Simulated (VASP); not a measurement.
All values below come from TPSS meta-GGA, VASP's PBE PAW potentials (set 64) (plane waves; VASP 6.6.1).

VASP ran on this input.

### KPOINTS
```
kpoints
0
Gamma
  5 5 5
0 0 0
```

INCAR:
```
! general
SYSTEM  = Mg2Ge
PREC    = Accurate
ENCUT   = 400
LREAL   = .FALSE.
LASPH   = .TRUE.

! electronic loop
EDIFF   = 1E-6
NELM    = 100
ALGO    = Normal
LMAXMIX = 4
LMIXTAU = .TRUE.

! smearing
ISMEAR  = 0
SIGMA   = 0.05

! functional
METAGGA = TPSS

! ions
ISIF    = 2

! output
LWAVE   = .FALSE.
LCHARG  = .FALSE.
```

**POSCAR**
```
Mg2Ge
1.0
  0.0000000000   3.2732610000   3.2239000000
  3.2398260000   0.0000000000   3.2239000000
  3.2398260000   3.2732610000   0.0000000000
Mg Ge
2 1
direct
  0.2500000000   0.2500000000   0.2500000000
  0.7500000000   0.7500000000   0.7500000000
 -0.0124160000   0.0124160000   0.0124160000
```

POTCAR, in this order: Mg Ge_d (PBE.64 set). Program: vasp_std.

The resulting files:

OSZICAR:
```
       N       E                     dE             d eps       ncg     rms          rms(c)
DAV:   1     0.649290406447E+02    0.64929E+02   -0.87789E+03   712   0.219E+03
DAV:   2    -0.139951609663E+02   -0.78924E+02   -0.76697E+02   707   0.406E+02
DAV:   3    -0.248385963852E+02   -0.10843E+02   -0.10541E+02   877   0.111E+02
DAV:   4    -0.251702764206E+02   -0.33168E+00   -0.33155E+00   827   0.212E+01
DAV:   5    -0.251771893368E+02   -0.69129E-02   -0.69127E-02   926   0.337E+00    0.418E+00
DAV:   6    -0.237926848933E+02    0.13845E+01   -0.53394E+00   702   0.325E+01    0.186E+00
DAV:   7    -0.242642146680E+02   -0.47153E+00   -0.16088E+00   727   0.134E+01    0.538E-01
DAV:   8    -0.238433702109E+02    0.42084E+00   -0.11277E+00   707   0.160E+01    0.884E-01
DAV:   9    -0.239158922321E+02   -0.72522E-01   -0.25984E-02   877   0.206E+00    0.639E-01
DAV:  10    -0.239162638777E+02   -0.37165E-03   -0.74104E-03   842   0.573E-01    0.272E-01
DAV:  11    -0.239499496211E+02   -0.33686E-01   -0.11208E-02   702   0.141E+00    0.132E-01
DAV:  12    -0.239513007281E+02   -0.13511E-02   -0.48060E-04   942   0.287E-01    0.146E-01
DAV:  13    -0.239519018767E+02   -0.60115E-03   -0.17803E-03   702   0.443E-01    0.320E-02
DAV:  14    -0.239520102144E+02   -0.10834E-03   -0.19246E-04   722   0.194E-01    0.364E-02
DAV:  15    -0.239521058585E+02   -0.95644E-04   -0.68329E-05   737   0.639E-02    0.108E-02
DAV:  16    -0.239521196452E+02   -0.13787E-04   -0.40690E-05   762   0.933E-02    0.381E-03
DAV:  17    -0.239521358484E+02   -0.16203E-04   -0.14167E-05   792   0.423E-02    0.332E-03
DAV:  18    -0.239521357217E+02    0.12669E-06   -0.17389E-06   774   0.203E-02
   1 F= -.23952136E+02 E0= -.23952136E+02  d E =-.705713E-08
```

File OUTCAR:
```
------------------------ aborting loop because EDIFF is reached ----------------------------------------
  FORCE on cell =-STRESS in cart. coord.  units (eV):
  Direction    XX          YY          ZZ          XY          YZ          ZX
  --------------------------------------------------------------------------------------
  Total       -1.4806261     -1.8289592     -1.2887313      0.0000000      0.0000000      0.0000000
  in kB      -34.6930205    -42.8549241    -30.1966728      0.0000000      0.0000000      0.0000000
  external PRESSURE =     -35.9148725 kB  Pullay stress =       0.0000000 kB
  volume of cell :       68.38
      direct lattice vectors                 reciprocal lattice vectors
     0.000000000  3.273261000  3.223900000    -0.154329276  0.152752866  0.155091659
     3.239826000  0.000000000  3.223900000     0.154329276 -0.152752866  0.155091659
     3.239826000  3.273261000  0.000000000     0.154329276  0.152752866 -0.155091659
 POSITION                                       TOTAL-FORCE (eV/Angst)
 -----------------------------------------------------------------------------------
      1.61991      1.63663      1.61195         0.161430      0.000000      0.000000
      4.85974      4.90989      4.83585         0.161430      0.000000      0.000000
      0.08045      3.27326      3.22390        -0.322861      0.000000      0.000000
 -----------------------------------------------------------------------------------
    total drift:                               -0.010657      0.000039      0.000032
  FREE ENERGIE OF THE ION-ELECTRON SYSTEM (eV)
  ---------------------------------------------------
  free  energy   TOTEN  =       -23.9521357217 eV

  energy  without entropy=      -23.9521357146  energy(sigma->0) =      -23.95213572
```
(Selected blocks of OUTCAR.)

### OUTCAR
```
 val. band max:        3.2295946322   @ k =   0.0000   0.0000   0.0000

 cond. band min:       3.5696122067   @ k =   0.4000   0.4000   0.0000


 Fermi energy:         3.3974674121

 k-point     1 :       0.0000    0.0000    0.0000
  band No.  band energies     occupation
      1     -20.5704      2.00000
      2     -20.5700      2.00000
      3     -20.5683      2.00000
      4     -20.5536      2.00000
      5     -20.5518      2.00000
      6      -6.4259      2.00000
      7       3.1630      2.00000
      8       3.2186      2.00000
      9       3.2296      2.00000
     10       4.0825      0.00000
     11       6.0819      0.00000
     12       6.1049      0.00000
     13       6.1793      0.00000

 k-point     2 :       0.2000   -0.0000    0.0000
  band No.  band energies     occupation
      1     -20.5712      2.00000
      2     -20.5706      2.00000
      3     -20.5682      2.00000
      4     -20.5541      2.00000
      5     -20.5514      2.00000
      6      -6.1196      2.00000
      7       0.8874      2.00000
      8       2.8668      2.00000
      9       2.9286      2.00000
     10       4.7130      0.00000
     11       6.5522      0.00000
     12       6.5576      0.00000
     13       7.2585      0.00000

 k-point     3 :       0.4000   -0.0000    0.0000
  band No.  band energies     occupation
      1     -20.5705      2.00000
      2     -20.5697      2.00000
      3     -20.5672      2.00000
      4     -20.5532      2.00000
      5     -20.5503      2.00000
      6      -5.4375      2.00000
      7      -1.1496      2.00000
      8       2.5157      2.00000
      9       2.6026      2.00000
     10       4.2760      0.00000
     11       6.0953      0.00000
     12       6.1757      0.00000
     13       7.9515      0.00000

 k-point     4 :       0.2000    0.2000    0.0000
  band No.  band energies     occupation
      1     -20.5718      2.00000
      2     -20.5705      2.00000
      3     -20.5686      2.00000
...
```

The compound is Mg2Ge in the antifluorite structure. The cell was not relaxed at this level, atoms are displaced from their ideal sites. The run is one of a series of settings (GGA removed, LMIXTAU = .TRUE., METAGGA = TPSS against the base run), some of them coarse on purpose.
